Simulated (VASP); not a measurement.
# Driving VASP from ASE on Al2Pt, part 3 of 4

Do ASE scripts that read Al2Pt from different structure formats give one answer, and do several routes find one equilibrium volume? All runs use r2SCAN. Left out of this account: 1 further run (self-consistent run: a reference on another mesh). The start is a cell from a database of measured crystal structures.

VASP 6.6.1; r2SCAN; plane waves and PAW (Al, Pt).

So far. Step 3 (Total energy, forces and stress (r2SCAN, through ASE) …): The energy lies +9.55 meV an atom from the first script, since this cell and mesh sample the zone at other points.

The database entry behind the starting cell differs from later determinations by our own check (0.1 to 0.3 % short, probably kX units), so it need not match the best structure at ambient conditions.

**4. Relaxing cell and atoms (r2SCAN, through ASE)**

System of this step: Al2Pt. The structure is cubic, space group Fm-3m (No. 225). Conventional cell: a = 5.910 Å, b = 5.910 Å, c = 5.910 Å, α = 90.00°, β = 90.00°, γ = 90.00°. Nearest to Al lie 4 Pt at 2.56 Å. Nearest to Pt lie 8 Al at 2.56 Å. Farther neighbours are not listed.

The start need not lie at this functional's minimum. ISIF = 3 frees volume, shape and positions, and EDIFFG sets the threshold on forces and stress at which the search stops.

File run.py:

```python
import numpy as np
from ase.calculators.vasp import Vasp
from ase import Atoms

atoms = Atoms(['Al', 'Al', 'Pt'],
              cell=[[0.0, 2.955, 2.955], [2.955, 0.0, 2.955], [2.955, 2.955, 0.0]],
              scaled_positions=[[0.25, 0.25, 0.25], [0.75, 0.75, 0.75], [0.0, 0.0, 0.0]],
              pbc=True)

calc = Vasp(
    xc='r2scan',
    pp='PBE',
    prec='Accurate',
    encut=400,
    ediff=1e-06,
    nelm=100,
    ismear=-1,
    sigma=0.05,
    lreal=False,
    algo='Normal',
    lasph=True,
    nbands=14,
    lorbit=11,
    lwave=False,
    lcharg=False,
    kpar=4,
    ibrion=2,
    nsw=60,
    isif=3,
    ediffg=-0.01,
    pp_version='64',
    setups={'Al': '', 'Pt': ''},
    kpts=(9, 9, 9),
    gamma=True,
    txt='vasp.out',
)
atoms.calc = calc

print("energy (eV):", round(atoms.get_potential_energy(), 6))
print("Fermi level (eV):", round(calc.get_fermi_level(), 4))
print("forces (eV/A):")
print(np.round(atoms.get_forces(), 4))
print("stress (GPa, Voigt, tension positive):", np.round(atoms.get_stress() * 160.21766, 3))
print("cell (A, degrees):", np.round(atoms.cell.cellpar(), 4))
print("volume (A^3):", round(atoms.get_volume(), 4))
print("positions:")
print(np.round(atoms.get_scaled_positions(), 5))
```

PAW data sets: Al and Pt (PBE family, release 64).

Command:

```bash
export ASE_VASP_COMMAND="mpirun -np 4 vasp_std"
python run.py
```

Output:

```text
energy (eV): -67.918846
Fermi level (eV): 7.9423
forces (eV/A):
[[ 0.  0. -0.]
 [-0. -0. -0.]
 [ 0.  0.  0.]]
stress (GPa, Voigt, tension positive): [-0.042 -0.042 -0.042  0.     0.     0.   ]
cell (A, degrees): [ 4.1711  4.1711  4.1711 60.     60.     60.    ]
volume (A^3): 51.3156
positions:
[[0.25 0.25 0.25]
 [0.75 0.75 0.75]
 [0.   0.   0.  ]]
```

Wall time 25 s (4 MPI ranks of Intel Xeon 6975P-C (Granite Rapids), shared host); peak memory 0.62 GiB.

ASE turned this into the INCAR:

```
ENCUT = 400.000000
SIGMA = 0.050000
EDIFF = 1.00e-06
EDIFFG = -1.00e-02
ALGO = Normal
METAGGA = R2SCAN
PREC = Accurate
IBRION = 2
ISIF = 3
ISMEAR = -1
KPAR = 4
LORBIT = 11
NBANDS = 14
NELM = 100
NSW = 60
LASPH = .TRUE.
LCHARG = .FALSE.
LWAVE = .FALSE.
LREAL = .FALSE.
```

ASE turned this into the KPOINTS:

```
KPOINTS created by Atomic Simulation Environment
0
Gamma
9 9 9
0 0 0
```

vasp.out:

```text
[banner, memory and clock lines left out]
running    4 mpi-ranks, on    1 nodes
 distrk:  each k-point on    1 cores,    4 groups
 distr:  one band on    1 cores,    1 groups

 POSCAR found type information on POSCAR AlPt
 POSCAR found :  2 types and       3 ions
 [... a notice as in an earlier step ...]

 LDA part: xc-table for (None), standard interpolation
 POSCAR, INCAR and KPOINTS ok, starting setup
 FFT: planning ... GRIDC
 FFT: planning ... GRID_SOFT
 FFT: planning ... GRID
 WAVECAR not read
 entering main loop
       N       E                     dE             d eps       ncg     rms          rms(c)
[... 14 cycles as in an earlier step ...]
   1 F= -.67921462E+02 E0= -.67918128E+02  d E =-.679215E+02
 curvature:   0.00 expect dE= 0.000E+00 dE for cont linesearch  0.000E+00
 trial: gam= 0.00000 g(F)=  0.865E-44 g(S)=  0.287E-02 ort = 0.000E+00 (trialstep = 0.100E+01)
 search vector abs. value=  0.287E-02
 bond charge predicted
       N       E                     dE             d eps       ncg     rms          rms(c)
DAV:   1    -0.679407601050E+02   -0.19298E-01   -0.27566E-01  1106   0.508E+00    0.880E-01
DAV:   2    -0.679219408160E+02    0.18819E-01   -0.80666E-02  1124   0.285E+00    0.236E-01
DAV:   3    -0.679213413554E+02    0.59946E-03   -0.30895E-03  1060   0.542E-01    0.772E-02
DAV:   4    -0.679212558464E+02    0.85509E-04   -0.23832E-04  1148   0.845E-02    0.344E-02
DAV:   5    -0.679212586649E+02   -0.28185E-05   -0.51206E-05  1142   0.673E-02    0.178E-02
DAV:   6    -0.679212572789E+02    0.13860E-05   -0.62953E-06  1168   0.226E-02    0.599E-03
DAV:   7    -0.679212563727E+02    0.90620E-06   -0.31396E-07   544   0.398E-03
   2 F= -.67921256E+02 E0= -.67917951E+02  d E =0.205391E-03
 trial-energy change:    0.000205  1 .order    0.000354   -0.002869    0.003577
 step:   0.4796(harm=  0.4451)  dis= 0.00000  next Energy=   -67.922166 (dE=-0.704E-03)
 bond charge predicted
       N       E                     dE             d eps       ncg     rms          rms(c)
DAV:   1    -0.679275171134E+02   -0.62598E-02   -0.74639E-02  1106   0.264E+00    0.450E-01
DAV:   2    -0.679223713302E+02    0.51458E-02   -0.21560E-02  1130   0.148E+00    0.124E-01
DAV:   3    -0.679222089496E+02    0.16238E-03   -0.79130E-04  1054   0.272E-01    0.456E-02
DAV:   4    -0.679221698951E+02    0.39054E-04   -0.61829E-05  1136   0.426E-02    0.194E-02
DAV:   5    -0.679221654213E+02    0.44738E-05   -0.13050E-05  1170   0.339E-02    0.931E-03
DAV:   6    -0.679221658229E+02   -0.40166E-06   -0.15166E-06   558   0.115E-02
   3 F= -.67922166E+02 E0= -.67918846E+02  d E =-.704059E-03
 curvature:  -0.22 expect dE=-0.196E-05 dE for cont linesearch -0.196E-05
 trial: gam= 0.00000 g(F)=  0.527E-44 g(S)=  0.884E-05 ort =-0.159E-03 (trialstep = 0.896E+00)
 search vector abs. value=  0.884E-05
 reached required accuracy - stopping structural energy minimisation
```

OUTCAR, selected parts (step 4):

```text
The static configuration has the point symmetry O_h .

 Found     35 irreducible k-points:

   NELECT =      16.0000    total number of electrons

 E-fermi :   7.9423

 k-point     1 :       0.0000    0.0000    0.0000
  band No.  band energies     occupation
    ...
      2       2.5068      2.00000
      3       2.5068      2.00000
      4       2.5068      2.00000
      5       3.9293      2.00000
      6       3.9293      2.00000
      7      11.5779      0.00000
      8      11.8379      0.00000
      9      11.8379      0.00000
     10      11.8379      0.00000
     11      13.6750      0.00000
    ...

 k-point     2 :       0.1111    0.0000    0.0000
  band No.  band energies     occupation
    ...
      2       2.4109      2.00000
      3       2.5672      2.00000
      4       2.5672      2.00000
      5       3.9104      2.00000
      6       3.9104      2.00000
      7       9.9483      0.00000
      8      11.3743      0.00000
      9      11.3743      0.00000
     10      11.7988      0.00000
     11      14.1887      0.00000
    ...

  Total        0.0135396      0.0135396      0.0135396      0.0000000      0.0000000     -0.0000000
  in kB        0.4227348      0.4227348      0.4227348      0.0000000      0.0000000     -0.0000000
  external PRESSURE =       0.4227348 kB  Pullay stress =       0.0000000 kB

  energy-cutoff  :      400.00
  volume of cell :       51.32
      direct lattice vectors                 reciprocal lattice vectors
    -0.000000000  2.949441957  2.949441957    -0.169523594  0.169523594  0.169523594
     2.949441957  0.000000000  2.949441957     0.169523594 -0.169523594  0.169523594
     2.949441957  2.949441957 -0.000000000     0.169523594  0.169523594 -0.169523594

 POSITION                                       TOTAL-FORCE (eV/Angst)
 -----------------------------------------------------------------------------------
      1.47472      1.47472      1.47472         0.000000      0.000000     -0.000000
      4.42416      4.42416      4.42416        -0.000000     -0.000000     -0.000000
      0.00000      0.00000      0.00000         0.000000      0.000000      0.000000
 -----------------------------------------------------------------------------------
    total drift:                               -0.000000     -0.000000      0.000000

  FREE ENERGIE OF THE ION-ELECTRON SYSTEM (eV)
  ---------------------------------------------------
  free  energy   TOTEN  =       -67.9221658229 eV

  energy  without entropy=      -67.9155270072  energy(sigma->0) =      -67.91884642

 reached required accuracy - stopping structural energy minimisation

 total charge
# of ion       s       p       d       tot
------------------------------------------
    1        0.398   0.379   0.000   0.777
    2        0.398   0.379   0.000   0.777
    3        0.837   0.744   8.161   9.742
--------------------------------------------------
tot          1.632   1.502   8.161  11.296

[... 7 parts as in an earlier step ...]

[... 5 further parts left out ...]
```

CONTCAR:

```
Al Pt
   1.00000000000000
    -0.0000000000000000    2.9494419570211439    2.9494419570211439
     2.9494419570211439    0.0000000000000000    2.9494419570211439
     2.9494419570211439    2.9494419570211439   -0.0000000000000000
  Al              Pt
     2     1
Direct
     0.2500000000000000    0.2500000000000000    0.2500000000000000
     0.7500000000000000    0.7500000000000000    0.7500000000000000
     0.0000000000000000    0.0000000000000000    0.0000000000000000
```

The run keeps the 48 symmetry operations of its start, so it cannot find a distortion of lower symmetry.

Step by step:

| step | energy less that of the first step (eV) | largest force (eV/Å) | pressure (GPa) | volume (Å³) |
| --- | --- | --- | --- | --- |
| 1 | 0.0000 | 0.0000 | -0.76 | 51.61 |
| 2 | 0.0002 | 0.0000 | 0.96 | 51.00 |
| 3 | -0.0007 | 0.0000 | 0.04 | 51.32 |

| conventional cell, symmetrised | before | after | change |
| --- | --- | --- | --- |
| a (Å) | 5.910 | 5.899 | -0.2 % |
| b (Å) | 5.910 | 5.899 | -0.2 % |
| c (Å) | 5.910 | 5.899 | -0.2 % |
| volume (Å³/atom) | 17.20 | 17.11 | -0.6 % |

Final coordinates:

```xyz
3
Lattice="0.0000 2.9494 2.9494 2.9494 0.0000 2.9494 2.9494 2.9494 0.0000" Properties=species:S:1:pos:R:3 pbc="T T T"
Al    1.4747    1.4747    1.4747
Al    4.4242    4.4242    4.4242
Pt    0.0000    0.0000    0.0000
```

This step gave:

```
electrons                       : 16
bands                           : 14
irreducible k-points            : 35
free energy (TOTEN)             : -67.9222 eV
energy at zero smearing         : -67.9188 eV
Fermi energy                    : 7.942 eV
pressure                        : 0.04227 GPa
SCF cycles over all ionic steps : 27
```

It ends with forces that vanish by symmetry and a pressure of 0.04 GPa.

**5. Energy against volume, from ASE (r2SCAN)**

An ASE loop scales the volume and fits the energies, which gives the bulk modulus from energies alone.

File run.py:

```python
import numpy as np
from ase.calculators.vasp import Vasp
from ase.io import read
from ase.eos import EquationOfState
from ase.units import GPa

atoms = read('Al2Pt.cif')

calc = Vasp(
    xc='r2scan',
    pp='PBE',
    prec='Accurate',
    encut=400,
    ediff=1e-06,
    nelm=100,
    ismear=-1,
    sigma=0.05,
    lreal=False,
    algo='Normal',
    lasph=True,
    nbands=14,
    lorbit=11,
    lwave=False,
    lcharg=False,
    kpar=4,
    isif=2,
    pp_version='64',
    setups={'Al': '', 'Pt': ''},
    kpts=(9, 9, 9),
    gamma=True,
    txt='vasp.out',
)
atoms.calc = calc

cell, volumes, energies = atoms.get_cell(), [], []
for x in [0.94, 0.96, 0.98, 1.0, 1.02, 1.04, 1.06]:
    atoms.set_cell(cell * x ** (1 / 3), scale_atoms=True)
    volumes.append(atoms.get_volume())
    energies.append(atoms.get_potential_energy())
    print(f"{x:.2f}  V = {volumes[-1]:.4f} A^3  E = {energies[-1]:.6f} eV")
v0, e0, b0 = EquationOfState(volumes, energies, eos="birchmurnaghan").fit()
print(f"V0 = {v0:.4f} A^3  E0 = {e0:.6f} eV  B0 = {b0 / GPa:.2f} GPa")
```

File Al2Pt.cif:

```cif
data_Al2Pt
_cell_length_a 4.17900108
_cell_length_b 4.17900108
_cell_length_c 4.17900108
_cell_angle_alpha 60.00000000
_cell_angle_beta 60.00000000
_cell_angle_gamma 60.00000000
_space_group_name_H-M_alt 'P1'
_space_group_name_Hall 'P 1'
_space_group_IT_number 1
loop_
_space_group_symop_operation_xyz
'x,y,z'
loop_
_atom_site_label
_atom_site_type_symbol
_atom_site_symmetry_multiplicity
_atom_site_Wyckoff_symbol
_atom_site_fract_x
_atom_site_fract_y
_atom_site_fract_z
_atom_site_occupancy
Al1 Al 1 a 0.2500000000 0.2500000000 0.2500000000 1
Al2 Al 1 a 0.7500000000 0.7500000000 0.7500000000 1
Pt1 Pt 1 a 0.0000000000 0.0000000000 0.0000000000 1
```

Output:

```text
0.94  V = 48.5099 A^3  E = -67.841177 eV
0.96  V = 49.5420 A^3  E = -67.888604 eV
0.98  V = 50.5741 A^3  E = -67.913468 eV
1.00  V = 51.6063 A^3  E = -67.918128 eV
1.02  V = 52.6384 A^3  E = -67.904638 eV
1.04  V = 53.6705 A^3  E = -67.874892 eV
1.06  V = 54.7026 A^3  E = -67.830595 eV
V0 = 51.3395 A^3  E0 = -67.918734 eV  B0 = 143.82 GPa
```

Elapsed: 80 s, on 4 MPI ranks; peak memory 0.62 GiB.

ASE turned this into the INCAR:

```
ENCUT = 400.000000
SIGMA = 0.050000
EDIFF = 1.00e-06
ALGO = Normal
METAGGA = R2SCAN
PREC = Accurate
ISIF = 2
ISMEAR = -1
KPAR = 4
LORBIT = 11
NBANDS = 14
NELM = 100
LASPH = .TRUE.
LCHARG = .FALSE.
LWAVE = .FALSE.
LREAL = .FALSE.
```

The KPOINTS that ASE wrote:

```
KPOINTS created by Atomic Simulation Environment
0
Gamma
9 9 9
0 0 0
```

vasp.out (the last of its runs):

```text
[banner, memory and clock lines left out]
running    4 mpi-ranks, on    1 nodes
 distrk:  each k-point on    1 cores,    4 groups
 distr:  one band on    1 cores,    1 groups

 POSCAR found type information on POSCAR AlPt
 POSCAR found :  2 types and       3 ions
 [... a notice as in an earlier step ...]

 LDA part: xc-table for (None), standard interpolation
 POSCAR, INCAR and KPOINTS ok, starting setup
 FFT: planning ... GRIDC
 FFT: planning ... GRID_SOFT
 FFT: planning ... GRID
 WAVECAR not read
 WARNING: random wavefunctions but no delay for mixing, default for NELMDL
 entering main loop
       N       E                     dE             d eps       ncg     rms          rms(c)
DAV:   1    -0.188303917129E+02   -0.18830E+02   -0.58143E+03  1020   0.798E+02
DAV:   2    -0.706762618138E+02   -0.51846E+02   -0.46637E+02  1160   0.153E+02
DAV:   3    -0.718519246049E+02   -0.11757E+01   -0.11702E+01  1322   0.220E+01
DAV:   4    -0.718616119042E+02   -0.96873E-02   -0.96866E-02  1100   0.238E+00
DAV:   5    -0.718618053831E+02   -0.19348E-03   -0.19348E-03  1282   0.351E-01    0.867E+00
DAV:   6    -0.679191089668E+02    0.39427E+01   -0.30235E+00  1088   0.165E+01    0.344E+00
DAV:   7    -0.678342583020E+02    0.84851E-01   -0.26319E-01  1088   0.498E+00    0.199E+00
DAV:   8    -0.678358257347E+02   -0.15674E-02   -0.40816E-02  1082   0.151E+00    0.461E-01
DAV:   9    -0.678341078592E+02    0.17179E-02   -0.15201E-02  1184   0.124E+00    0.203E-01
DAV:  10    -0.678341812623E+02   -0.73403E-04   -0.60146E-04  1172   0.215E-01    0.811E-02
DAV:  11    -0.678341701975E+02    0.11065E-04   -0.10068E-04  1214   0.760E-02    0.116E-02
DAV:  12    -0.678341739488E+02   -0.37513E-05   -0.17522E-06  1112   0.120E-02    0.616E-03
DAV:  13    -0.678341710834E+02    0.28654E-05   -0.51649E-07   664   0.674E-03    0.129E-03
DAV:  14    -0.678341712552E+02   -0.17180E-06   -0.37475E-08   640   0.154E-03
   1 F= -.67834171E+02 E0= -.67830595E+02  d E =-.715280E-02
```

Parts of OUTCAR (step 5):

```text
   ENCUT  =  400.0 eV  29.40 Ry    5.42 a.u.   6.95  6.95  6.95*2*pi/ulx,y,z

   NELECT =      16.0000    total number of electrons

 E-fermi :   7.2079

 k-point     1 :       0.0000    0.0000    0.0000
  band No.  band energies     occupation
    ...
      2       2.1131      2.00000
      3       2.1131      2.00000
      4       2.1131      2.00000
      5       3.4609      2.00000
      6       3.4609      2.00000
      7      10.3198      0.00000
      8      11.0454      0.00000
      9      11.0454      0.00000
     10      11.0454      0.00000
     11      12.5630      0.00000
    ...

  Total       -2.7117578     -2.7117578     -2.7117578     -0.0000000     -0.0000000      0.0000000
  in kB      -79.4242572    -79.4242572    -79.4242572     -0.0000000     -0.0000000      0.0000000
  external PRESSURE =     -79.4242572 kB  Pullay stress =       0.0000000 kB

 POSITION                                       TOTAL-FORCE (eV/Angst)
 -----------------------------------------------------------------------------------
      2.13048      1.23003      0.86977         0.000000      0.000000      0.000000
      6.39144      3.69010      2.60930        -0.000000     -0.000000     -0.000000
      0.00000      0.00000      0.00000         0.000000     -0.000000      0.000000
 -----------------------------------------------------------------------------------
    total drift:                                0.000000      0.000000     -0.000000

  FREE ENERGIE OF THE ION-ELECTRON SYSTEM (eV)
  ---------------------------------------------------
  free  energy   TOTEN  =       -67.8341712552 eV

  energy  without entropy=      -67.8270184582  energy(sigma->0) =      -67.83059486

[... 3 parts as in an earlier step ...]

[... 13 further parts left out ...]
```

Numbers from this step:

- bulk modulus: 143.8 GPa
- equilibrium volume of the fit: 17.11 Å³/atom

The fitted volume lies +0.05 % from the relaxed one.

[end of part 3 of 4]

[Lines on the potential files, build, host, timing and source positions are cut from VASP's logs without a mark.]

[Logs are printed without paths, hosts, clocks, repeated set-up lines and the standing remarks that a program may print on its own settings, such as how far it seeks lower states.]

[Hosts, paths, dates, database ids (printed as entryN), source tags and the programs' standing remarks are cut or masked in the printed files.]

[A measured line is paired with the nearest computed mode of its activity, which favours agreement.]

[In band tables of VASP the shares of atoms and orbitals are scaled to a sum of 1 inside the atoms' spheres.]
